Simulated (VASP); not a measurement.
Input of a VASP 6.6.1 run:

INCAR

```
  PREC = Accurate
  ENCUT = 520
  EDIFF = 1E-6
  ISMEAR = 0
  SIGMA = 0.1
  LREAL = F
  LASPH = T
  NELM = 100
  ALGO = Fast
  ISIF = 2
  LWAVE = F
  LCHARG = F
  LDIPOL = T
  IDIPOL = 3
  DIPOL = 0.5 0.5 0.500
  GGA = PE
  IVDW = 12
  NBANDS = 18
```

Contents of KPOINTS:

```
regular mesh
0
Gamma
  15 15 1
```

File POSCAR:

```
TaSeS
1.0
    3.4206602080      0.0000000000      0.0000000000
   -1.7103301040      2.9623786379      0.0000000000
    0.0000000000      0.0000000000     32.0000000000
Ta S Se
1 1 1
Direct
    0.0000000000      0.0000000000      0.5020713719
    0.3333333333      0.6666666667      0.5485714099
    0.6666666667      0.3333333333      0.4493572182
```

Potentials or basis: VASP PAW PBE potentials, release 64 (Ta_pv, S, Se).

The run is started by

```console
$ cat potpaw_PBE.64/Ta_pv/POTCAR potpaw_PBE.64/S/POTCAR potpaw_PBE.64/Se/POTCAR > POTCAR
$ mpirun -np 1 vasp_std > vasp.out
```

(1) Estimate the dispersion energy per atom.

(2) Estimate the band gap on the k mesh.

(3) What does it give for the largest force?

Results:

(1) -0.296 eV.

(2) none (metal or under the smearing width).

(3) 0.169 eV/Å.

Time and hardware: the PBE+D3(BJ) single point behind this (3 atoms in its input) took 3.6 min (wall time) on one MPI rank of Intel Xeon Platinum 8488C (Sapphire Rapids). The host was shared with other jobs, which can slow a run.
